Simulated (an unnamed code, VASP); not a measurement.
# MoSeS (2H-MoSSe monolayer): VASP beside the unnamed code, part 2 of 2

One calculation is typed for both programs; each brings its own data sets. How far apart do they land? Of the first pair: The structure shown is the start of the unnamed-code relaxation below; VASP solves that cell, so the two are compared at the walk's first step.

VASP 6.6.1 and the unnamed code.

So far: Set-up; the unnamed code: relaxation, PBE; VASP: single point, PBE, start cell, pair 1.

## Step 3: VASP: single point, PBE, start cell, pair 1 (continued)

Level of this step: PBE, no spin polarisation; plane waves and PAW (Se, Mo_sv, S) (VASP).

Numbers of over 12 decimals in the logs are rounded to 6 here.

From OUTCAR (step 3):

```text
ion  position               nearest neighbor table
   1  0.333  0.667  0.294-   2 2.61   2 2.61   2 2.61
   2  0.000  0.000  0.353-   3 2.46   3 2.46   3 2.46   1 2.61   1 2.61   1 2.61
   3  0.333  0.667  0.405-   2 2.46   2 2.46   2 2.46

  LATTYP: Found a hexagonal cell.
 ALAT       =     3.2500000000
 C/A-ratio  =     9.4111209231

 Subroutine GETGRP returns: Found  6 space group operations
 (whereof  6 operations were pure point group operations)

The static configuration has the point symmetry C_3v.

 Found     19 irreducible k-points:

   k-points           NKPTS =     19   k-points in BZ     NKDIM =     19   number of bands    NBANDS=     19

   dimension x,y,z NGX =    24 NGY =   24 NGZ =  200
   dimension x,y,z NGXF=    48 NGYF=   48 NGZF=  400

   ENCUT  =  400.0 eV  29.40 Ry    5.42 a.u.   5.30  5.30 49.88*2*pi/ulx,y,z

   NELECT =      26.0000    total number of electrons

 k-points in reciprocal lattice and weights: Automatic mesh
   0.00000000  0.00000000  0.00000000       0.007
   0.08333333 -0.00000000  0.00000000       0.042
   0.16666667 -0.00000000  0.00000000       0.042
   0.25000000 -0.00000000  0.00000000       0.042
   0.33333333 -0.00000000  0.00000000       0.042
   0.41666667 -0.00000000  0.00000000       0.042
   0.50000000 -0.00000000  0.00000000       0.021
   0.08333333  0.08333333  0.00000000       0.042
   0.16666667  0.08333333  0.00000000       0.083
[...]
0.33333333  0.25000000  0.00000000       0.083
   0.33333333  0.33333333  0.00000000       0.014

 dipolmoment           0.000000      0.000000      0.038969 electrons x Angstroem

 average (electrostatic) potential at core
       1 -61.2175       2 -84.7818       3 -94.3565

 E-fermi :  -2.3986

 k-point     1 :       0.0000    0.0000    0.0000
  band No.  band energies     occupation
    ...
      9      -5.2407      2.00000
     10      -5.2398      2.00000
     11      -3.9859      2.00000
     12      -3.9859      2.00000
     13      -3.3245      2.00000
     14      -0.3723      0.00000
     15      -0.3723      0.00000
     16      -0.1999      0.00000
     17      -0.1999      0.00000
     18       1.4911      0.00000
    ...

 k-point     2 :       0.0833   -0.0000    0.0000
  band No.  band energies     occupation
    ...
      9      -5.2208      2.00000
     10      -5.1775      2.00000
     11      -4.1062      2.00000
     12      -4.0591      2.00000
     13      -3.3316      2.00000
     14      -0.6378      0.00000
     15      -0.5175      0.00000
     16      -0.3704      0.00000
     17      -0.1878      0.00000
     18       1.6772      0.00000
    ...

 k-point     3 :       0.1667   -0.0000    0.0000
  band No.  band energies     occupation
    ...
      9      -5.6045      2.00000
     10      -5.0888      2.00000
     11      -4.3041      2.00000
     12      -4.2911      2.00000
     13      -3.4761      2.00000
     14      -1.2582      0.00000
     15      -0.6420      0.00000
     16      -0.6392      0.00000
     17       0.0990      0.00000
     18       2.0939      0.00000
    ...

  Total       -1.3781784     -1.3781788     -4.2152199      0.0000000     -0.0000000      0.0000000
  in kB       -7.8921236     -7.8921261    -24.1384113      0.0000000     -0.0000000      0.0000000
  external PRESSURE =     -13.3075537 kB  Pullay stress =       0.0000000 kB

  energy-cutoff  :      400.00
  volume of cell :      279.78
      direct lattice vectors                 reciprocal lattice vectors
     3.250000000  0.000000000  0.000000000     0.307692308  0.177646209  0.000000000
    -1.625000000  2.814583000  0.000000000     0.000000000  0.355292418  0.000000000
     0.000000000  0.000000000 30.586143000     0.000000000  0.000000000  0.032694544

 POSITION                                       TOTAL-FORCE (eV/Angst)
 -----------------------------------------------------------------------------------
      0.00000      1.87639      9.00000        -0.000000      0.000000      1.395062
      0.00000      0.00000     10.80842         0.000000      0.000000     -0.402939
      0.00000      1.87639     12.39307        -0.000000     -0.000000     -0.992123
 -----------------------------------------------------------------------------------
    total drift:                               -0.000000      0.000557     -0.001190

  FREE ENERGIE OF THE ION-ELECTRON SYSTEM (eV)
  ---------------------------------------------------
  free  energy   TOTEN  =       -20.7872097210 eV

  energy  without entropy=      -20.7872096539  energy(sigma->0) =      -20.78720969

 vacuum level on the upper side and lower side of the slab         2.830         2.059

 total charge
# of ion       s       p       d       tot
------------------------------------------
    1        1.482   2.287   0.052   3.820
    2        2.264   6.177   3.844  12.285
    3        1.362   2.307   0.000   3.669
--------------------------------------------------
tot          5.107  10.771   3.896  19.774

[... 3 further parts left out ...]
```

## Step 4: Differences

Known differences besides the potentials themselves: the unnamed code cuts the interaction across the vacuum, VASP repeats the sheet with a dipole correction (LDIPOL); the data sets hold 36 valence electrons in the unnamed code (on its default PAW (the set named soft_2) files) and 26 in VASP; the cutoff is 420 eV in the unnamed code and 400 eV in VASP. Total energies have different zeros and are not compared.

Forces (eV/Å; atoms numbered as in POSCAR):

```
atom       unnamed x, y, z          VASP x, y, z
 Se1   0.000, 0.000, 1.422   0.000, 0.000, 1.395
 Mo2  0.000, 0.000, -0.432  0.000, 0.000, -0.403
  S3  0.000, 0.000, -0.990  0.000, 0.000, -0.992
```

The forces differ by 13 meV/Å r.m.s., which is 2.3 % of the r.m.s. force of 0.586 eV/Å (both taken over all components). Where the cell holds vacuum, a pressure given here is an average over it and none of the material.

## Step 5: unnamed code: relaxation, PBE

This run makes the geometry at which the two programs are then compared.

The structure compared here is the end of the unnamed-code relaxation.

This is the run of step 2 again, met here at its other cell.

## Step 6: VASP: single point, PBE, relaxed cell, pair 2

The same cell, functional, mesh and smearing now go to VASP, with its own data sets.

Input file INCAR:

```
SYSTEM = MoSeS
PREC = Accurate
ENCUT = 400
EDIFF = 1E-06
NELM = 120
ISMEAR = -1
SIGMA = 0.05
LREAL = .FALSE.
ALGO = Normal
GGA = PE
NBANDS = 19
LASPH = .TRUE.
LORBIT = 11
LWAVE = .FALSE.
LCHARG = .FALSE.
ISIF = 2
LDIPOL = .TRUE.
IDIPOL = 3
DIPOL = 0.5 0.5 0.351
LVHAR = .TRUE.
GGA_COMPAT = .FALSE.
EFERMI = MIDGAP
NELMDL = -8
```

Input file POSCAR:

```
MoSeS
1.0
    3.2513067535      0.0000000000      0.0000000000
   -1.6256533767      2.8157142440      0.0000000000
    0.0000000000      0.0000000000     30.5861427576
Se Mo S
1 1 1
Direct
    0.3333333333      0.6666666667      0.2971450335
    0.0000000000      0.0000000000      0.3528523802
    0.3333333333      0.6666666667      0.4028158521
```

Input file KPOINTS:

```
Automatic mesh
0
Gamma
12 12 1
0 0 0
```

PAW data sets: Se, Mo_sv and S (PBE family, release 64).

On the command line:

```sh
$ mpirun -np 1 vasp_std
```

Log:

```text
[... set-up lines as in an earlier step ...]
 entering main loop
       N       E                     dE             d eps       ncg     rms          rms(c)
DAV:   1     0.129405341613E+03    0.12941E+03   -0.11633E+04  1026   0.831E+02
DAV:   2    -0.107299808380E+02   -0.14014E+03   -0.13758E+03  1018   0.193E+02
DAV:   3    -0.220739270286E+02   -0.11344E+02   -0.11300E+02  1026   0.509E+01
DAV:   4    -0.221926577834E+02   -0.11873E+00   -0.11841E+00   932   0.586E+00
[...]
DAV:  25    -0.208905141443E+02   -0.24095E-05   -0.39202E-08   555   0.685E-04    0.255E-04
DAV:  26    -0.208905165544E+02   -0.24100E-05   -0.72584E-08   605   0.615E-04    0.125E-04
DAV:  27    -0.208905171366E+02   -0.58221E-06   -0.45689E-09   493   0.253E-04
   1 F= -.20890517E+02 E0= -.20890517E+02  d E =-.157970E-07
```

Parts of OUTCAR (step 6):

```text
  Total       -0.0785893     -0.0785893     -0.0718986     -0.0000000     -0.0000000      0.0000000
  in kB       -0.4496792     -0.4496792     -0.4113957     -0.0000000     -0.0000000      0.0000000
  external PRESSURE =      -0.4369180 kB  Pullay stress =       0.0000000 kB

 POSITION                                       TOTAL-FORCE (eV/Angst)
 -----------------------------------------------------------------------------------
     -0.00000      1.87714      9.08852         0.000000      0.000000     -0.036371
      0.00000      0.00000     10.79239        -0.000000     -0.000000      0.043385
     -0.00000      1.87714     12.32058        -0.000000     -0.000000     -0.007014
 -----------------------------------------------------------------------------------
    total drift:                               -0.000000     -0.000000     -0.001102

  FREE ENERGIE OF THE ION-ELECTRON SYSTEM (eV)
  ---------------------------------------------------
  free  energy   TOTEN  =       -20.8905171366 eV

  energy  without entropy=      -20.8905171208  energy(sigma->0) =      -20.89051713

[... 1 part as in an earlier step ...]

[... 2 further parts left out ...]
[key lines of the parts left out:]
E-fermi :  -2.3812
```

## Step 7: Side by side

What differs besides the data sets and the points named for the pairs above, as far as they apply: the data sets hold 36 valence electrons in the unnamed code (on its default PAW (the set named soft_2) files) and 26 in VASP. Total energies have different zeros and are not compared.

The two programs side by side:

```csv
quantity,unnamed code,VASP,difference
gap on the k mesh (eV),1.555,1.562,-0.008
```

The largest component of a force difference here is 41 meV/Å. A gap on the mesh is an upper bound, since the band edges may lie between its points. Where the cell holds vacuum, a pressure given here is an average over it and none of the material.

## Step 8: Other set-ups

Further runs change the set-up of one program: the unnamed code's method, potentials or start, or VASP's data sets, cutoff or form of LDA. The table gives the unnamed code less VASP for each quantity, since a change that brings one quantity closer may part another.

```csv
run,r.m.s. force difference (meV/Å),gap on the k mesh (eV)
as above,18,-0.0075
"VASP with the data sets Se_sv_GW, Mo and S and a cutoff of 620 eV",17,-0.0052
```

## Step 9: Outcome

```yaml
r_m_s_force_difference_single_point_pbe_start_cell_pair_1: 2.3 % of the r.m.s. force
r_m_s_force_difference_single_point_pbe_relaxed_cell_pair_2: 18 meV/Å
```

The r.m.s. force difference is 18 meV/Å (single point, PBE, relaxed cell, pair 2), beyond the 12 meV/Å picked in this series as the mark of a large difference. The data sets hold unlike numbers of valence electrons (36 in the unnamed code and 26 in VASP), so part of the differences may come from the potentials. Single point, PBE, relaxed cell, pair 2, VASP with the data sets Se_sv_GW, Mo and S and a cutoff of 620 eV: the difference in gap on the k mesh goes from -0.0075 to -0.0052 eV. Such differences can come from data sets, numerical settings and the points named under the comparisons, not from the functional's error against experiment.

[Lines on the potential files, build, host, timing and source positions are cut from VASP's logs without a mark.]

[Logs are printed without paths, hosts, clocks, repeated set-up lines and the standing remarks that a program may print on its own settings, such as how far it seeks lower states.]

[Hosts, paths, dates, database ids (printed as entryN), source tags and the programs' standing remarks are cut or masked in the printed files.]

[VASP runs that did not converge can be left out without a line of their own.]
